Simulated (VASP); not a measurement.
A convergence study with VASP on InSb (zinc blende): one setting is varied, all else stays as given below, so the limit is that of these other settings. Each run relaxes cell and ions from the cell shown.

```
CELL_PARAMETERS angstrom
      0.00000     3.24000     3.24000
      3.24000     0.00000     3.24000
      3.24000     3.24000     0.00000
ATOMIC_POSITIONS crystal
  In 0.00000 0.00000 0.00000
  Sb 0.25000 0.25000 0.25000
```

These are LDA (Ceperley-Alder, Perdew-Zunger), VASP's LDA PAW potentials (set 64) (plane waves; VASP) values and carry that method's errors. The tightest run used: 550 eV cut-off, 11×11×11 Γ-centred mesh, Gaussian smearing of 0.050 eV, potentials In_d Sb.

Task: The settings run are 2×2×2 mesh; 3×3×3 mesh; 4×4×4 mesh; 5×5×5 mesh; 6×6×6 mesh; 7×7×7 mesh; 8×8×8 mesh; 9×9×9 mesh; 10×10×10 mesh; 11×11×11 mesh. From which on does the relaxed volume stay within 0.02 Å³/atom of the tightest run?

Result: From 8×8×8 mesh on: it is off by 0.010 there and by no more than 0.02 in any finer run, while 7×7×7 mesh is off by 0.022.
```json
[
 {"setting": "2×2×2 mesh", "relaxed volume (Å³/atom)": "39.167", "E (eV/atom)": "-3.1904", "irreducible k-points": "3", "difference judged (Å³/atom)": "5.559"},
 {"setting": "3×3×3 mesh", "relaxed volume (Å³/atom)": "34.826", "E (eV/atom)": "-3.8627", "irreducible k-points": "4", "difference judged (Å³/atom)": "1.218"},
 {"setting": "4×4×4 mesh", "relaxed volume (Å³/atom)": "33.988", "E (eV/atom)": "-4.0289", "irreducible k-points": "8", "difference judged (Å³/atom)": "0.380"},
 {"setting": "5×5×5 mesh", "relaxed volume (Å³/atom)": "33.744", "E (eV/atom)": "-4.0787", "irreducible k-points": "10", "difference judged (Å³/atom)": "0.136"},
 {"setting": "6×6×6 mesh", "relaxed volume (Å³/atom)": "33.661", "E (eV/atom)": "-4.0960", "irreducible k-points": "16", "difference judged (Å³/atom)": "0.053"},
 {"setting": "7×7×7 mesh", "relaxed volume (Å³/atom)": "33.630", "E (eV/atom)": "-4.1028", "irreducible k-points": "20", "difference judged (Å³/atom)": "0.022"},
 {"setting": "8×8×8 mesh", "relaxed volume (Å³/atom)": "33.618", "E (eV/atom)": "-4.1058", "irreducible k-points": "29", "difference judged (Å³/atom)": "0.010"},
 {"setting": "9×9×9 mesh", "relaxed volume (Å³/atom)": "33.612", "E (eV/atom)": "-4.1071", "irreducible k-points": "35", "difference judged (Å³/atom)": "0.004"},
 {"setting": "10×10×10 mesh", "relaxed volume (Å³/atom)": "33.609", "E (eV/atom)": "-4.1078", "irreducible k-points": "47", "difference judged (Å³/atom)": "0.002"},
 {"setting": "11×11×11 mesh", "relaxed volume (Å³/atom)": "33.608", "E (eV/atom)": "-4.1082", "irreducible k-points": "56", "difference judged (Å³/atom)": "0.000"}
]
```

The compound is InSb in the zinc blende structure.
